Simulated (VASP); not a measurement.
A convergence study with VASP on Mg3Sb2 (atoms displaced from the space group 164 structure): a few settings are varied, all else stays as given below, so the limit is that of these other settings. The cell's lengths are 1 % over those of the tabulated start and one atom is moved, so it is off equilibrium.

```
CELL_PARAMETERS angstrom
      2.30280    -3.98857     0.00000
      2.30280     3.98857     0.00000
      0.00000     0.00000     7.30230
ATOMIC_POSITIONS crystal
  Mg 0.00000 0.00000 0.00000
  Mg 0.33333 0.66667 0.63400
  Mg 0.66667 0.33333 0.36600
  Sb 0.33333 0.66667 0.22800
  Sb 0.67983 0.34649 0.77200
```

Method: PBE GGA, VASP's PBE PAW potentials (set 64) (plane waves; VASP 6.6.1). The last row used: 550 eV cut-off, 4×4×3 Γ-centred mesh, Gaussian smearing of 0.050 eV, potentials Mg Sb.

```csv
setting,E (eV/atom),pressure (GPa),largest force (eV/Å),electronic steps
"ALGO = Normal, EDIFF = 1E-2",-2.8991,-0.07,0.236,8
"ALGO = Normal, EDIFF = 1E-3",-2.8991,-0.13,0.235,9
"ALGO = Normal, EDIFF = 1E-4",-2.8991,-0.13,0.235,9
"ALGO = Normal, EDIFF = 1E-5",-2.8991,-0.14,0.235,12
"ALGO = Normal, EDIFF = 1E-6",-2.8991,-0.14,0.235,13
"ALGO = Normal, EDIFF = 1E-7",-2.8991,-0.14,0.235,14
"ALGO = Normal, EDIFF = 1E-8",-2.8991,-0.14,0.235,16
"ALGO = Normal, EDIFF = 1E-9",-2.8991,-0.14,0.235,18
"ALGO = Fast, EDIFF = 1E-2",-2.8992,0.23,0.229,8
"ALGO = Fast, EDIFF = 1E-3",-2.8991,-0.32,0.234,10
"ALGO = Fast, EDIFF = 1E-4",-2.8991,-0.01,0.234,14
"ALGO = Fast, EDIFF = 1E-5",-2.8991,-0.12,0.235,16
"ALGO = Fast, EDIFF = 1E-6",-2.8991,-0.13,0.235,17
"ALGO = Fast, EDIFF = 1E-7",-2.8991,-0.13,0.235,18
"ALGO = Fast, EDIFF = 1E-8",-2.8991,-0.14,0.235,22
"ALGO = Fast, EDIFF = 1E-9",-2.8991,-0.14,0.235,22
"ALGO = All, EDIFF = 1E-2",-2.8985,-0.15,0.243,9
"ALGO = All, EDIFF = 1E-3",-2.8991,-0.14,0.241,11
"ALGO = All, EDIFF = 1E-4",-2.8991,-0.14,0.234,12
"ALGO = All, EDIFF = 1E-5",-2.8991,-0.14,0.234,13
"ALGO = All, EDIFF = 1E-6",-2.8991,-0.14,0.235,15
"ALGO = All, EDIFF = 1E-7",-2.8991,-0.14,0.235,15
"ALGO = All, EDIFF = 1E-8",-2.8991,-0.14,0.235,17
"ALGO = All, EDIFF = 1E-9",-2.8991,-0.14,0.235,19
```

Left out are rungs that failed or repeat a setting and relaxations that didn't move; long series are thinned to 24 rows.

The compound is Mg3Sb2 in the a-la2o3 structure. The cell was not relaxed at this level, it is distorted from the ideal structure.
